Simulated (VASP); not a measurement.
**Y2NF2: single point with PBE**

Sheet: Y2NF2, a sheet with vacuum.

```
N Y F
1.0
     3.46401    0.00000    0.00000
    -1.73200    2.99992    0.00000
     0.00000    0.00000   33.20000
N Y F
1 2 2
Direct
  0.00000 0.00000 0.30120
  0.33333 0.66667 0.34129
  0.66667 0.33333 0.26112
  0.66667 0.33333 0.37894
  0.33333 0.66667 0.22347
```

| Quantity | Value |
| --- | --- |
| Program | VASP 6.6.1 |
| Task | single point |
| Functional | PBE |
| Potentials or basis | VASP PAW PBE potentials, release 64 (N, Y_sv, F) |
| Cutoff | 520 eV |
| k mesh | 12 × 12 × 1 |
| Occupations | methfessel-paxton, width 0.2 eV |
| Spin | no spin polarisation |
| Dipole correction | yes |
| Further INCAR settings | ALGO = Normal; EDIFF = 1e-07; NBANDS = 28 |

```yaml
Largest_force: 0.006 eV/Å
```

Forces on the atoms (eV/Å):
```
N    0.000  0.000  0.000
Y    0.000  0.000 -0.006
Y    0.000  0.000  0.006
F    0.000  0.000  0.002
F    0.000  0.000 -0.002
```

Levels at points of the mesh, in eV from the Fermi level:
| k point | band 16 | band 17 | band 18 | band 19 | band 20 | band 21 | band 22 | band 23 | band 24 | band 25 |
| --- | --- | --- | --- | --- | --- | --- | --- | --- | --- | --- |
| (0.00, 0.00, 0.00) | -7.22 | -7.22 | -4.47 | -3.56 | -3.56 | 1.09 | 1.38 | 1.38 | 1.44 | 1.78 |
| (0.50, 0.00, 0.00) | -7.07 | -7.04 | -4.52 | -3.87 | -3.62 | -0.95 | 2.31 | 3.32 | 3.60 | 4.10 |

Run time: 9.1 min on 1 thread of Intel(R) Xeon(R) Platinum 8259CL CPU @ 2.50GHz (Skylake/Cascade Lake), on a shared host, peak memory 0.56 GiB.

Caveat: an odd number of electrons without spin polarisation forces a metal; a magnetic or distorted state may lie lower.
